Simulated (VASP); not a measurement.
These are PBEsol GGA, VASP's PBE PAW potentials (set 64) (plane waves; VASP 6.6.1) values and carry that method's errors.

VASP ran on this input.

**KPOINTS**
```
Automatic mesh
0
Gamma
4 4 4
0 0 0
```

POSCAR:
```
LiTaO3
1
    2.5061430000     1.4469220000     4.4962840000
   -2.5061430000     1.4469220000     4.4962840000
    0.0000000000    -2.8938440000     4.4962840000
Li Ta O
2 2 6
Direct
  0.7167800000   0.7167800000   0.7167800000
  0.2167800000   0.2167800000   0.2167800000
  0.0005430000   0.0005430000   0.0005430000
  0.5005430000   0.5005430000   0.5005430000
  0.7755300000   0.3856900000   0.1332700000
  0.1332700000   0.7755300000   0.3856900000
  0.3856900000   0.1332700000   0.7755300000
  0.6332700000   0.8856900000   0.2755300000
  0.8856900000   0.2755300000   0.6332700000
  0.2755300000   0.6332700000   0.8856900000
```

### INCAR
```
SYSTEM = LiTaO3
PREC = Accurate
ENCUT = 400
EDIFF = 1E-6
NELM = 100
ALGO = Normal
LREAL = .FALSE.
LASPH = .TRUE.
ISMEAR = 0
SIGMA = 0.01
GGA = PS
LMAXMIX = 6
LWAVE = .FALSE.
LCHARG = .FALSE.
ISIF = 2
```

POTCAR, in this order: Li_sv Ta_pv O (PBE.64 set). Program: vasp_std.

Output of the run:

**OSZICAR**
```
       N       E                     dE             d eps       ncg     rms          rms(c)
DAV:   1     0.531472821207E+03    0.53147E+03   -0.30715E+04   996   0.149E+03
DAV:   2    -0.607583091882E+02   -0.59223E+03   -0.57232E+03  1226   0.437E+02
DAV:   3    -0.100295997253E+03   -0.39538E+02   -0.39360E+02  1352   0.113E+02
DAV:   4    -0.102169418365E+03   -0.18734E+01   -0.18714E+01  1522   0.199E+01
DAV:   5    -0.102304005979E+03   -0.13459E+00   -0.13458E+00  1302   0.330E+00    0.604E+01
DAV:   6    -0.878258746550E+02    0.14478E+02   -0.66872E+01  1100   0.500E+01    0.244E+01
DAV:   7    -0.876431348117E+02    0.18274E+00   -0.31050E+00  1178   0.983E+00    0.135E+01
DAV:   8    -0.875518400597E+02    0.91295E-01   -0.41356E-01  1184   0.417E+00    0.108E+00
DAV:   9    -0.875488173629E+02    0.30227E-02   -0.40911E-02  1286   0.114E+00    0.248E-01
DAV:  10    -0.875487970591E+02    0.20304E-04   -0.50471E-03  1188   0.529E-01    0.106E-01
DAV:  11    -0.875488888842E+02   -0.91825E-04   -0.89863E-04  1102   0.187E-01    0.490E-02
DAV:  12    -0.875488986633E+02   -0.97791E-05   -0.14665E-04  1310   0.763E-02    0.141E-02
DAV:  13    -0.875488972843E+02    0.13791E-05   -0.12349E-05  1188   0.263E-02    0.362E-03
DAV:  14    -0.875488974860E+02   -0.20172E-06   -0.17265E-06   668   0.783E-03
   1 F= -.87548897E+02 E0= -.87548897E+02  d E =-.229049E-20
```

**OUTCAR**
```
------------------------ aborting loop because EDIFF is reached ----------------------------------------
  FORCE on cell =-STRESS in cart. coord.  units (eV):
  Direction    XX          YY          ZZ          XY          YZ          ZX
  --------------------------------------------------------------------------------------
  Total        8.0364065      8.0364028      6.7044483      0.0000000      0.0000000      0.0000000
  in kB      131.6183752    131.6183141    109.8038770      0.0000000      0.0000000      0.0000000
  external PRESSURE =     124.3468554 kB  Pullay stress =       0.0000000 kB
  volume of cell :       97.83
      direct lattice vectors                 reciprocal lattice vectors
     2.506143000  1.446922000  4.496284000     0.199509765  0.115187043  0.074135293
    -2.506143000  1.446922000  4.496284000    -0.199509765  0.115187043  0.074135293
     0.000000000 -2.893844000  4.496284000     0.000000000 -0.230374086  0.074135293
  FREE ENERGIE OF THE ION-ELECTRON SYSTEM (eV)
  ---------------------------------------------------
  free  energy   TOTEN  =       -87.5488974860 eV

  energy  without entropy=      -87.5488974860  energy(sigma->0) =      -87.54889749
```
(Selected blocks of OUTCAR.)

File OUTCAR:
```
 val. band max:        2.1612200765   @ k =   0.2500   0.2500   0.2500

 cond. band min:       6.2883731880   @ k =   0.0000   0.0000   0.0000


 Fermi energy:         2.2242262327

 k-point     1 :       0.0000    0.0000    0.0000
  band No.  band energies     occupation
      1     -39.6182      2.00000
      2     -39.6136      2.00000
      3     -31.1674      2.00000
      4     -31.1674      2.00000
      5     -31.1304      2.00000
      6     -31.0083      2.00000
      7     -31.0083      2.00000
      8     -30.9400      2.00000
      9     -15.4690      2.00000
     10     -14.4771      2.00000
     11     -14.4771      2.00000
     12     -13.2399      2.00000
     13     -13.0335      2.00000
     14     -13.0335      2.00000
     15      -2.8577      2.00000
     16      -2.8439      2.00000
     17      -2.8439      2.00000
     18      -2.5194      2.00000
     19      -2.5194      2.00000
     20      -2.0757      2.00000
     21      -0.1889      2.00000
     22      -0.1889      2.00000
     23      -0.0405      2.00000
     24       0.7377      2.00000
     25       1.3666      2.00000
     26       1.4827      2.00000
     27       1.4827      2.00000
     28       1.6561      2.00000
     29       1.6561      2.00000
     30       1.8191      2.00000
     31       2.1602      2.00000
     32       2.1602      2.00000
     33       6.2884      0.00000
     34       6.2884      0.00000
     35       6.6718      0.00000
     36       8.5572      0.00000
     37       8.5572      0.00000
     38       9.1776      0.00000

 k-point     2 :       0.2500    0.0000   -0.0000
  band No.  band energies     occupation
      1     -39.6178      2.00000
      2     -39.6143      2.00000
      3     -31.1476      2.00000
      4     -31.1451      2.00000
      5     -31.1021      2.00000
      6     -31.0344      2.00000
      7     -31.0327      2.00000
      8     -30.9679      2.00000
      9     -15.1603      2.00000
     10     -14.3113      2.00000
...
```

At this cut-off the stress carries a Pulay error, which pulls relaxed volumes low. Unless said otherwise, spin-orbit coupling is left out, though it shifts the bands of the heavy elements here.

The structure comes from a computed database's LiTaO3 entry; how it stands against other phases isn't given here. The cell was not relaxed at this level.
